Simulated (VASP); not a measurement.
# Er4Br (P6/mmm) in VASP: further runs, part 2 of 2

VASP 6.6.1.

## (4) Relaxation of cell and atoms, PBE

This run uses another cell than the first one, of 25.32 Å³/atom.

The input, INCAR:

```
SYSTEM = Er4Br
PREC = Accurate ; ENCUT = 500
EDIFF = 1E-7 ; ISMEAR = 0
SIGMA = 0.2 ; LREAL = .False.
LASPH = .True. ; NELM = 200
ALGO = Normal ; ISIF = 3
LWAVE = .False. ; LCHARG = .False.
GGA = PE ; IBRION = 2
NSW = 36 ; EDIFFG = -0.08
GGA_COMPAT = .False. ; NELMIN = 4
LMAXMIX = 6
```

The input, KPOINTS:

```
regular mesh
0
Gamma
  4 4 3
  0 0 0
```

The input, POSCAR:

```
Er4Br
1.0
    4.4768362100      0.0000000000      0.0000000000
   -2.2384181000      3.8770538800      0.0000000000
    0.0000000000      0.0000000000      7.2952399200
Er Br
4 1
Direct
    0.3333333300      0.6666666700      0.5000000000
    0.6666666700      0.3333333300      0.5000000000
    0.0000000000      0.0000000000      0.8302289600
    0.0000000000      0.0000000000      0.1697710400
    0.0000000000      0.0000000000      0.5000000000
```

Started as:

```console
$ cat potpaw_PBE.64/Er_3/POTCAR potpaw_PBE.64/Br/POTCAR > POTCAR
$ mpirun -np 1 vasp_std > vasp.out
```

Wall time 6.5 min (1 thread of Intel Xeon 6975P-C (Granite Rapids), shared host); peak memory 0.28 GiB.

It converged, with:

| Item | Value |
| --- | --- |
| Free energy | -15.8443 eV |
| Relaxed volume | 43.01 Å³/atom |
| Relaxed cell | a = 5.239 Å, b = 5.239 Å, c = 9.048 Å, α = 90.00°, β = 90.00°, γ = 120.00° |
| Space group after relaxing (to 0.1 Å) | P6/mmm (No. 191) |
| Energy gained by relaxing | 997.7 meV/atom |
| Ionic steps | 11 |
| Pressure after relaxing | 0.0 GPa |
| Largest force after relaxing | 0.077 eV/Å |
| Band gap on the k mesh | zero (an odd number of electrons rules out a gap without spin polarisation) |

Forces in eV/Å, atoms in the order of the input:
```
Er   0.000  0.000  0.000
Er   0.000  0.000  0.000
Er   0.000  0.000  0.077
Er   0.000  0.000 -0.077
Br   0.000  0.000  0.000
```

Step by step:
```tsv
step	energy change (eV)	largest force (eV/Å)	pressure (GPa)	volume (Å³)
1	0.0000	0.2124	26.72	126.62
2	-4.0305	2.3813	-1.15	220.68
3	-4.0568	2.6758	0.80	197.22
4	-4.0830	2.5809	-0.13	206.95
5	-4.5911	1.7211	-0.74	212.41
6	-4.9333	0.5802	-1.01	220.40
7	-4.9609	0.2237	-0.92	223.12
8	-4.9617	0.1493	-0.90	223.68
9	-4.9701	0.4224	0.50	212.96
10	-4.9841	0.1479	-0.16	217.54
11	-4.9885	0.0774	-0.03	215.07
```

Final structure:
```
Er Br
1.0
     5.23898    0.00000    0.00000
    -2.61949    4.53709    0.00000
     0.00000    0.00000    9.04824
Er Br
4 1
Cartesian
  0.0000 3.0247 4.5241
  2.6195 1.5124 4.5241
  0.0000 0.0000 7.1302
  0.0000 0.0000 1.9180
  0.0000 0.0000 4.5241
```

Levels at points of the mesh, in eV from the Fermi level:
| k point | band 17 | band 18 | band 19 | band 20 | band 21 | band 22 | band 23 | band 24 | band 25 |
| --- | --- | --- | --- | --- | --- | --- | --- | --- | --- |
| (0.00, 0.00, 0.00) | -3.15 | -1.43 | -1.19 | 0.18 | 0.18 | 0.64 | 0.76 | 0.89 | 0.89 |
| (0.50, 0.00, 0.00) | -1.61 | -0.86 | -0.63 | -0.39 | -0.35 | -0.35 | 0.29 | 0.67 | 0.81 |

Caveat: the k points lie up to 0.35 Å⁻¹ apart in the final cell, too coarse for converged energies and pressures of a metal; the volume moved by over 15 % at a fixed basis, so the end points are rough; the highest band is partly filled, so the run has too few bands; spin-orbit coupling is left out, which moves the levels of the heavy elements; the 4f electrons are frozen in the core, so they carry no moment and show no levels; an odd number of electrons without spin polarisation forces a metal; a magnetic or distorted state may lie lower; the run has no spin polarisation; the relaxation stopped at a loose force limit of 0.08 eV/Å, so its end isn't a converged minimum. Spin polarisation is off, so any magnetic state and its effect on volume and gap are missing.

## (5) Single point, PBE

This run uses another cell than the first one, of 42.99 Å³/atom.

The input, INCAR:

```
SYSTEM = Er4Br
PREC = Accurate
ENCUT = 500
EDIFF = 1E-6
ISMEAR = 0
SIGMA = 0.2
LREAL = .False.
LASPH = .True.
NELM = 200
ALGO = Normal
ISIF = 2
LWAVE = .False.
LCHARG = .False.
GGA = PE
NBANDS = 30
GGA_COMPAT = .False.
LMAXMIX = 6
```

The input, KPOINTS:

```
Automatic mesh
0
Gamma
  4 4 4
  0 0 0
```

The input, POSCAR:

```
Er4Br
1.0
    6.8479205450     -0.0000000035      0.0000000000
   -3.4239602694      5.9304731568      0.0000000000
    0.0000000000      0.0000000000      5.2924330684
Er Br
4 1
Direct
    0.4999943779      0.0000000000      0.5000000000
    0.0000000000      0.4999943779      0.5000000000
    0.5000056221      0.5000056221      0.5000000000
    0.0000000000      0.0000000000      0.5000000000
    0.0000000000      0.0000000000      0.0000000000
```

Started as:

```console
$ cat potpaw_PBE.64/Er_3/POTCAR potpaw_PBE.64/Br/POTCAR > POTCAR
$ mpirun -np 1 vasp_std > vasp.out
```

It took 72 s on 1 thread of Intel Xeon 6975P-C (Granite Rapids), shared host; peak memory 0.32 GiB.

Results (log left out):

| Item | Value |
| --- | --- |
| Free energy | -17.1216 eV |
| Pressure | 0.5 GPa |
| Band gap on the k mesh | zero (an odd number of electrons rules out a gap without spin polarisation) |

Stress tensor (GPa, compression positive):
```
0.64 0.00 0.00
0.00 0.64 0.00
0.00 0.00 0.29
```

Levels at points of the mesh, in eV from the Fermi level:
```csv
k point,band 18,band 19,band 20,band 21,band 22,band 23,band 24,band 25,band 26,band 27
"(0.00, 0.00, 0.00)",-1.78,-1.78,-1.60,-0.33,-0.33,-0.21,0.00,1.10,1.17,1.17
"(0.50, 0.00, 0.00)",-2.50,-0.61,-0.17,-0.10,-0.03,0.05,0.42,0.47,0.51,0.53
"(0.00, 0.00, 0.50)",-1.61,-1.61,-1.45,-0.57,-0.42,0.66,0.66,1.56,1.56,1.58
"(0.50, 0.00, 0.50)",-2.22,-0.41,-0.39,-0.11,-0.01,0.04,0.13,0.13,0.63,0.77
```

Caveat: spin-orbit coupling is left out, which moves the levels of the heavy elements; the 4f electrons are frozen in the core, so they carry no moment and show no levels; an odd number of electrons without spin polarisation forces a metal; a magnetic or distorted state may lie lower; the run has no spin polarisation. Spin polarisation is off, so any magnetic state and its effect on volume and gap are missing.

## (6) Summary

```tsv
task	cell	k mesh	gap on the mesh (eV)	pressure (GPa)	largest force (eV/Å)
single point	a = 5.199, b = 5.199, c = 8.930 Å, angles 90.0, 90.0, 120.0°, 5 atoms, atomic positions A	4 × 4 × 3	none	0.5	0.06
single point	a = 5.438, b = 5.438, c = 8.838 Å, angles 90.0, 90.0, 120.0°, 5 atoms, atomic positions B	4 × 4 × 3	none	0.4	0.08
relaxation of cell and atoms	relaxed from a = 4.477, b = 4.477, c = 7.295 Å, angles 90.0, 90.0, 120.0°, 5 atoms, atomic positions C	4 × 4 × 3	none	0.0	0.08
single point	a = 6.848, b = 6.848, c = 5.292 Å, angles 90.0, 90.0, 120.0°, 5 atoms, atomic positions D	4 × 4 × 4	none	0.5	-
```

Alike in all rows: level PBE; potentials or basis VASP PAW PBE potentials, release 64 (Er_3, Br), 4f in core; no spin polarisation; cutoff (eV) 500; smearing gaussian 0.2 eV.

Caveats: some runs use coarse meshes; spin-orbit coupling is left out, which moves the levels of the heavy elements; the 4f electrons are frozen in the core, so they carry no moment and show no levels; an odd number of electrons without spin polarisation forces a metal; a magnetic or distorted state may lie lower; the run has no spin polarisation; the volume moved by over 15 % at a fixed basis, so the end points are rough (at least some runs); the highest band is partly filled, so the run has too few bands (at least some runs).

Total energies depend on the potentials used, so only differences within one code and one set of settings carry meaning.
